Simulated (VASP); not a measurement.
Given:

```
CELL_PARAMETERS angstrom
      0.00000     2.20923     2.20923
      2.20923     0.00000     2.20923
      2.20923     2.20923     0.00000
ATOMIC_POSITIONS crystal
  Nb 0.00000 0.00000 0.00000
  N  0.46605 0.53395 0.46605
```

All values below come from PBE GGA, VASP's PBE PAW potentials (set 64) (plane waves; VASP). Run with 600 eV cut-off, 14×14×14 Γ-centred mesh, first-order Methfessel-Paxton smearing of 0.10 eV, potentials Nb_sv N.

Question: Which forces act on the atoms, in eV/Å?

Answer: 
| atom | Fx | Fy | Fz |
|---|---|---|---|
| Nb1 | 0.000 | -1.139 | 0.000 |
| N2 | 0.000 | 1.139 | 0.000 |

Question: Give the stress tensor in GPa (positive for a compressed cell).

Answer: 
```
0.69  0.00  0.00
0.00  8.20  0.00
0.00  0.00  0.69
```
The pressure is its mean diagonal, 3.19 GPa.

The compound is NbN in the rock salt structure, the cubic δ form, which competes with hexagonal ones. This cell was strained or had an atom moved on purpose.
